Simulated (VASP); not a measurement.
Level of theory: LDA (Ceperley-Alder, Perdew-Zunger), VASP's LDA PAW potentials (set 64) (plane waves; VASP).

Input for VASP

**INCAR**
```
ALGO = Normal
EDIFF = 1E-6
EDIFFG = -0.02
ENCUT = 500
IBRION = 2
ISIF = 3
ISMEAR = 1
LASPH = .TRUE.
LCHARG = .FALSE.
LMAXMIX = 4
LREAL = .FALSE.
LWAVE = .FALSE.
NELM = 100
NSW = 40
PREC = Accurate
PSTRESS = 450
SIGMA = 0.1
SYMPREC = 1E-4
SYSTEM = As
```

File POSCAR:
```
As
1.0
  2.9972059166  -1.7313923957  -0.1210672709
  2.9972059166   1.7313923957  -0.1210672709
  2.1127744994   0.0000000000   2.7444052816
As
2
Cart
  2.0268078806   0.0000000000   0.6255711744
  6.0803784520   0.0000000000   1.8766995654
```

File KPOINTS:
```
Automatic mesh
0
Gamma
13 13 13
0 0 0
```

POTCAR, in this order: As (LDA.64 set). Program: vasp_std.

The resulting files:

### OSZICAR
```
       N       E                     dE             d eps       ncg     rms          rms(c)
DAV:   1     0.291857964249E+02    0.29186E+02   -0.46119E+03  4158   0.939E+02
DAV:   2    -0.873131624050E+01   -0.37917E+02   -0.36829E+02  6155   0.131E+02
DAV:   3    -0.974265308788E+01   -0.10113E+01   -0.10052E+01  5037   0.249E+01
DAV:   4    -0.974700717355E+01   -0.43541E-02   -0.43511E-02  5665   0.150E+00
DAV:   5    -0.974701452131E+01   -0.73478E-05   -0.73471E-05  5011   0.457E-02    0.564E+00
DAV:   6    -0.968829934750E+01    0.58715E-01   -0.13515E-02  4498   0.849E-01    0.338E+00
DAV:   7    -0.965896413535E+01    0.29335E-01   -0.24277E-02  4295   0.117E+00    0.814E-02
DAV:   8    -0.965882526940E+01    0.13887E-03   -0.39010E-04  4750   0.156E-01    0.203E-02
DAV:   9    -0.965882625055E+01   -0.98116E-06   -0.10995E-05  5568   0.242E-02    0.130E-02
DAV:  10    -0.965882608630E+01    0.16425E-06   -0.10560E-06  2891   0.737E-03
   1 F= -.14100089E+01 E0= -.14098591E+01  d E =-.141001E+01
```

### OUTCAR
```
------------------------ aborting loop because EDIFF is reached ----------------------------------------
  FORCE on cell =-STRESS in cart. coord.  units (eV):
  Direction    XX          YY          ZZ          XY          YZ          ZX
  --------------------------------------------------------------------------------------
  Total        8.2266793      8.2281185      8.2279632      0.0000000      0.0000000     -0.0004623
  in kB      448.7923034    448.8708190    448.8623460      0.0000000      0.0000000     -0.0252227
  external PRESSURE =      -1.1581772 kB  Pullay stress =     450.0000000 kB
  volume of cell :       29.37
      direct lattice vectors                 reciprocal lattice vectors
     2.997205917 -1.731392396 -0.121067271     0.161790867 -0.288784912 -0.124554351
     2.997205917  1.731392396 -0.121067271     0.161790867  0.288784912 -0.124554351
     2.112774499  0.000000000  2.744405282     0.014274553  0.000000000  0.353388436
 POSITION                                       TOTAL-FORCE (eV/Angst)
 -----------------------------------------------------------------------------------
      2.02681      0.00000      0.62557         0.000000      0.000000     -0.000000
      6.08038      0.00000      1.87670        -0.000000      0.000000      0.000000
 -----------------------------------------------------------------------------------
    total drift:                               -0.000000      0.000000     -0.000000
  FREE ENERGIE OF THE ION-ELECTRON SYSTEM (eV)
  ---------------------------------------------------
  free  energy   TOTEN  =        -9.6588260863 eV

  energy  without entropy=       -9.6583769285  energy(sigma->0) =       -9.65867637
  enthalpy is  TOTEN    =        -1.4100088648 eV   P V=        8.2488172215

 reached required accuracy - stopping structural energy minimisation
```
(Selected blocks of OUTCAR.)

The crystal is As, started from the A7 structure. It was relaxed first under an external pressure of 45 GPa, which turned it into simple cubic As: each atom now has six equal neighbours at 2.45 Å.
